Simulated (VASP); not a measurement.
# Ga3Mo3Cl (Pm-3m) in VASP: reference runs

Aim: a first look at Ga3Mo3Cl with PBE, on the cell as given.

Everything below comes from runs of VASP 6.6.1. Logs are shortened: lines on timing, memory, paths and dates and some standing lists are left out, and cuts for length are marked.

### Step 1. The crystal as given

It takes space group Pm-3m (No. 221, cubic). Conventional cell: a = 4.820 Å, b = 4.820 Å, c = 4.820 Å, α = 90.00°, β = 90.00°, γ = 90.00°. Ga (site symmetry 4/mmm) is surrounded by 4 Mo at 2.41 Å. Around Mo (site symmetry 4/mmm) lie 4 Ga at 2.41 Å and 2 Cl at 2.41 Å. Around Cl (site symmetry m-3m) lie 6 Mo at 2.41 Å.

The cell was built by a generator and needn't be a form met in nature.

### Step 2. Single point, PBE

File INCAR:

```
PREC = Accurate
ENCUT = 520
EDIFF = 1E-7
ISMEAR = -1
SIGMA = 0.05
LREAL = False
LASPH = True
NELM = 80
ALGO = Normal
ISIF = 2
LWAVE = False
LCHARG = False
GGA = PE
NBANDS = 53
```

File KPOINTS:

```
regular mesh
0
Gamma
  6 6 6
```

File POSCAR:

```
Ga3Mo3Cl
1.0
    4.8202472900      0.0000000000      0.0000000000
    0.0000000000      4.8202472900      0.0000000000
    0.0000000000      0.0000000000      4.8202472900
Ga Mo Cl
3 3 1
Direct
    0.0000000000      0.5000000000      0.0000000000
    0.0000000000      0.0000000000      0.5000000000
    0.5000000000      0.0000000000      0.0000000000
    0.5000000000      0.0000000000      0.5000000000
    0.5000000000      0.5000000000      0.0000000000
    0.0000000000      0.5000000000      0.5000000000
    0.5000000000      0.5000000000      0.5000000000
```

Potentials or basis: VASP PAW PBE potentials, release 64 (Ga_d, Mo_sv, Cl).

Command:

```console
$ cat potpaw_PBE.64/Ga_d/POTCAR potpaw_PBE.64/Mo_sv/POTCAR potpaw_PBE.64/Cl/POTCAR > POTCAR
$ mpirun -np 1 vasp_std > vasp.out
```

OUTCAR:

```text
PREC = Accurate
   ENCUT = 520
   EDIFF = 1E-7
   ISMEAR = -1
   LREAL = False
   LASPH = True
   NELM = 80
   ISIF = 2
   GGA = PE

 ion  position               nearest neighbor table
   1  0.000  0.500  0.000-   5 2.41   6 2.41   6 2.41   5 2.41
   2  0.000  0.000  0.500-   4 2.41   6 2.41   6 2.41   4 2.41
   3  0.500  0.000  0.000-   4 2.41   5 2.41   4 2.41   5 2.41
   4  0.500  0.000  0.500-   2 2.41   3 2.41   7 2.41   3 2.41   7 2.41   2 2.41   5 3.41   5 3.41
                             6 3.41   5 3.41   5 3.41   6 3.41   6 3.41   6 3.41
   5  0.500  0.500  0.000-   1 2.41   3 2.41   7 2.41   7 2.41   3 2.41   1 2.41   6 3.41   6 3.41
                             4 3.41   4 3.41   4 3.41   4 3.41   6 3.41   6 3.41
   6  0.000  0.500  0.500-   1 2.41   2 2.41   7 2.41   1 2.41   2 2.41   7 2.41   5 3.41   4 3.41
                             4 3.41   4 3.41   5 3.41   5 3.41   5 3.41   4 3.41
   7  0.500  0.500  0.500-   4 2.41   5 2.41   6 2.41   5 2.41   4 2.41   6 2.41

  LATTYP: Found a simple cubic cell.
 ALAT       =     4.8202472900

  Lattice vectors:

 A1 = (   4.8202472900,   0.0000000000,   0.0000000000)
 A2 = (   0.0000000000,   4.8202472900,   0.0000000000)
 A3 = (   0.0000000000,   0.0000000000,   4.8202472900)

Analysis of symmetry for initial positions (statically):
=====================================================================
 Subroutine PRICEL returns:
 Original cell was already a primitive cell.

 Routine SETGRP: Setting up the symmetry group for a
 simple cubic supercell.

 Subroutine GETGRP returns: Found 48 space group operations
 (whereof 48 operations were pure point group operations)
 out of a pool of 48 trial point group operations.

The static configuration has the point symmetry O_h .

Analysis of symmetry for dynamics (positions and initial velocities):
=====================================================================
 Subroutine PRICEL returns:
 Original cell was already a primitive cell.

 Routine SETGRP: Setting up the symmetry group for a
 simple cubic supercell.

 Subroutine GETGRP returns: Found 48 space group operations
 (whereof 48 operations were pure point group operations)
 out of a pool of 48 trial point group operations.

The dynamic configuration has the point symmetry O_h .

 Subroutine INISYM returns: Found 48 space group operations
 (whereof 48 operations are pure point group operations),
 and found     1 'primitive' translations

----------------------------------------------------------------------------------------

                                     Primitive cell

  volume of cell :     111.9974

  direct lattice vectors                    reciprocal lattice vectors
     4.820247290  0.000000000  0.000000000     0.207458236  0.000000000  0.000000000
     0.000000000  4.820247290  0.000000000     0.000000000  0.207458236  0.000000000
     0.000000000  0.000000000  4.820247290     0.000000000  0.000000000  0.207458236

  length of vectors
     4.820247290  4.820247290  4.820247290     0.207458236  0.207458236  0.207458236

  position of ions in fractional coordinates (direct lattice)
     0.000000000  0.500000000  0.000000000
     0.000000000  0.000000000  0.500000000
     0.500000000  0.000000000  0.000000000
     0.500000000  0.000000000  0.500000000
     0.500000000  0.500000000  0.000000000
     0.000000000  0.500000000  0.500000000
     0.500000000  0.500000000  0.500000000

  ion indices of the primitive-cell ions
   primitive index   ion index
                 1           1
                 2           2
                 3           3
                 4           4
                 5           5
                 6           6
                 7           7

----------------------------------------------------------------------------------------

 KPOINTS: regular mesh

Automatic generation of k-mesh.
 Grid dimensions read from file:
 generate k-points for:    6    6    6

 Generating k-lattice:

  Cartesian coordinates                     Fractional coordinates (reciprocal lattice)
     0.034576373  0.000000000  0.000000000     0.166666667  0.000000000  0.000000000
     0.000000000  0.034576373  0.000000000     0.000000000  0.166666667  0.000000000
     0.000000000  0.000000000  0.034576373     0.000000000  0.000000000  0.166666667

  Length of vectors
     0.034576373  0.034576373  0.034576373

  Shift w.r.t. Gamma in fractional coordinates (k-lattice)
     0.000000000  0.000000000  0.000000000

 Subroutine IBZKPT returns following result:
 ===========================================

 Found     20 irreducible k-points:

 Following reciprocal coordinates:
            Coordinates               Weight
  0.000000  0.000000  0.000000      1.000000
  0.166667  0.000000  0.000000      6.000000
  0.333333  0.000000  0.000000      6.000000
  0.500000  0.000000  0.000000      3.000000
  0.166667  0.166667  0.000000     12.000000
  0.333333  0.166667  0.000000     24.000000
[... 12 lines left out ...]
  0.500000  0.500000  0.333333      6.000000
  0.500000  0.500000  0.500000      1.000000
   k-points           NKPTS =     20   k-points in BZ     NKDIM =     20   number of bands    NBANDS=     53
   number of dos      NEDOS =    301   number of ions     NIONS =      7
   total plane-waves  NPLWV =  46656
   dimension x,y,z NGX =    36 NGY =   36 NGZ =   36
   dimension x,y,z NGXF=    72 NGYF=   72 NGZF=   72
   ions per type =               3   3   1
   NGX,Y,Z   is equivalent  to a cutoff of  12.42, 12.42, 12.42 a.u.
   NGXF,Y,Z  is equivalent  to a cutoff of  24.83, 24.83, 24.83 a.u.
 SYSTEM =  unknown system
   PREC   = accura    normal or accurate (medium, high low for compatibility)
   ISTART =      0    job   : 0-new  1-cont  2-samecut
   ICHARG =      2    charge: 1-file 2-atom 10-const
   ISPIN  =      1    spin polarized calculation?
   LNONCOLLINEAR =      F non collinear calculations
   LSORBIT =      F    spin-orbit coupling
   LASPH  =      T    aspherical Exc in radial PAW
   ENCUT  =  520.0 eV  38.22 Ry    6.18 a.u.   8.96  8.96  8.96*2*pi/ulx,y,z
   NELM   =     80;   NELMIN=  2; NELMDL= -5     # of ELM steps
   EDIFF  = 0.1E-06   stopping-criterion for ELM
   LREAL  =      F    real-space projection
   EDIFFG = 0.1E-05   stopping-criterion for IOM
   NSW    =      0    number of steps for IOM
   IBRION =     -1    ionic relax: 0-MD 1-quasi-New 2-CG
   NFREE  =      0    steps in history (QN), initial steepest desc. (CG)
   ISIF   =      2    stress and relaxation
   ISYM   =      2    0-nonsym 1-usesym 2-fastsym
   POTIM  = 0.5000    time-step for ionic-motion
   TEBEG  =    0.0;   TEEND  =   0.0 temperature during run
   PSTRESS=    0.0 pullay stress
   NELECT =      88.0000    total number of electrons
   NUPDOWN=      -1.0000    fix difference up-down
   EMIN   =  10.00;   EMAX   =-10.00  energy-range for DOS
   EFERMI =   0.00;   METHOD = LEGACY
   ISMEAR =    -1;   SIGMA  =   0.05  broadening in eV -4-tet -1-fermi 0-gaus
   EFERMI_NEDOS =   21; number of points for ismear=-14 and -15
   IALGO  =     38    algorithm
   IMIX   =      4    mixing-type and parameters
     AMIX     =   0.40;   BMIX     =  1.00
     AMIX_MAG =   1.60;   BMIX_MAG =  1.00
  volume/ion in A,a.u.               =      16.00       107.97
  Fermi-wavevector in a.u.,A,eV,Ry     =   1.510659  2.854731 31.049722  2.282090
  Thomas-Fermi vector in A             =   2.620819
   LORBIT       =      0    0 simple, 1 ext, 2 COOP (PROOUT), +10 PAW based schemes
   GGA     = PE    functional components
   LHFCALC =     F    Hartree Fock is set to
   AEXX    =    0.0000 exact exchange contribution
   IVDW    =     0    specifies the selected vdW correction
   LEPSILON=     F    determine dielectric tensor
   LRPA    =     F    only Hartree local field effects (RPA)
 non-spin polarized calculation
  energy-cutoff  :      520.00
  volume of cell :      112.00
 maximum number of plane-waves:      3040
 NGX is ok and might be reduce to    36
   NGX = 17   NGY = 17   NGZ = 17

 number of electron      88.0000015 magnetization

 Free energy of the ion-electron system (eV)
  ---------------------------------------------------
  ext. energy  EPLUGINS =         0.00000000
  ---------------------------------------------------
  free energy    TOTEN  =       -36.69630949 eV

  energy without entropy =      -36.60889974  energy(sigma->0) =      -36.65260462

 E-fermi :   9.4332     XC(G=0): -12.1170

 val. band max:        9.4214112061   @ k =   0.1667   0.0000   0.0000
 cond. band min:       9.4365771250   @ k =   0.3333   0.3333   0.0000
 fundamental gap:      0.0151659189
 Fermi energy:         9.4332471119

 k-point     1 :       0.0000    0.0000    0.0000
  band No.  band energies     occupation
      1     -51.4956      2.00000
      2     -51.4696      2.00000
      3     -51.4696      2.00000
      4     -26.0910      2.00000
      5     -26.0910      2.00000
      6     -26.0910      2.00000
[... 45 lines left out ...]
     52      12.0720      0.00000
     53      12.0720      0.00000

 k-point     2 :       0.1667    0.0000    0.0000
  band No.  band energies     occupation
      1     -51.4940      2.00000
      2     -51.4711      2.00000
      3     -51.4696      2.00000
      4     -26.0919      2.00000
      5     -26.0894      2.00000
      6     -26.0894      2.00000
[... 45 lines left out ...]
     52      12.2864      0.00000
     53      12.2982      0.00000

 k-point     3 :       0.3333    0.0000    0.0000
  band No.  band energies     occupation
      1     -51.4901      2.00000
      2     -51.4750      2.00000
      3     -51.4696      2.00000
      4     -26.0934      2.00000
      5     -26.0862      2.00000
      6     -26.0862      2.00000
[... 45 lines left out ...]
     52      12.3395      0.00000
     53      12.3396      0.00000
[... 841 lines left out ...]
 k-point    19 :       0.5000    0.5000    0.3333
  band No.  band energies     occupation
      1     -51.4781      2.00000
      2     -51.4781      2.00000
      3     -51.4781      2.00000
      4     -26.2769      2.00000
      5     -26.0063      2.00000
      6     -25.9906      2.00000
[... 45 lines left out ...]
     52      14.5146      0.00000
     53      14.5777      0.00000

 k-point    20 :       0.5000    0.5000    0.5000
  band No.  band energies     occupation
      1     -51.4780      2.00000
      2     -51.4780      2.00000
      3     -51.4780      2.00000
      4     -26.2956      2.00000
      5     -25.9907      2.00000
      6     -25.9907      2.00000
[... 45 lines left out ...]
     52      14.6334      0.00000
     53      14.6337      0.00000

------------------------ aborting loop because EDIFF is reached ----------------------------------------

  FORCE on cell =-STRESS in cart. coord.  units (eV):
  Direction    XX          YY          ZZ          XY          YZ          ZX
  --------------------------------------------------------------------------------------
  -------------------------------------------------------------------------------------
  Total       16.6381434     16.6381434     16.6381434     -0.0000000      0.0000000     -0.0000000
  in kB      238.0167316    238.0167316    238.0167316     -0.0000000      0.0000000     -0.0000000
  external PRESSURE =     238.0167316 kB  Pullay stress =       0.0000000 kB

 VOLUME and BASIS-vectors are now :
 -----------------------------------------------------------------------------
  energy-cutoff  :      520.00
  volume of cell :      112.00
      direct lattice vectors                 reciprocal lattice vectors
     4.820247290  0.000000000  0.000000000     0.207458236  0.000000000  0.000000000
     0.000000000  4.820247290  0.000000000     0.000000000  0.207458236  0.000000000
     0.000000000  0.000000000  4.820247290     0.000000000  0.000000000  0.207458236

 POSITION                                       TOTAL-FORCE (eV/Angst)
 -----------------------------------------------------------------------------------
      0.00000      2.41012      0.00000         0.000000      0.000000      0.000000
      0.00000      0.00000      2.41012         0.000000      0.000000      0.000000
      2.41012      0.00000      0.00000         0.000000      0.000000      0.000000
      2.41012      0.00000      2.41012         0.000000      0.000000      0.000000
      2.41012      2.41012      0.00000         0.000000      0.000000      0.000000
      0.00000      2.41012      2.41012         0.000000      0.000000      0.000000
      2.41012      2.41012      2.41012         0.000000      0.000000      0.000000
 -----------------------------------------------------------------------------------
    total drift:                                0.000000      0.000000     -0.000000

  FREE ENERGIE OF THE ION-ELECTRON SYSTEM (eV)
  ---------------------------------------------------
  free  energy   TOTEN  =       -36.6963094939 eV

  energy  without entropy=      -36.6088997401  energy(sigma->0) =      -36.65260462
```

Run time: 1.8 min. Hardware: 1 thread of Intel Xeon Platinum 8559C (Emerald Rapids), shared host; peak memory 0.26 GiB.

Results:

```yaml
Free_energy: -36.6963 eV
Pressure: 23.8 GPa
Band_gap_on_the_k_mesh: none (metal or under the smearing width)
```

Caveat: so large a pressure means that the cell lies far from this level's equilibrium, or that cutoff or potentials fall short.
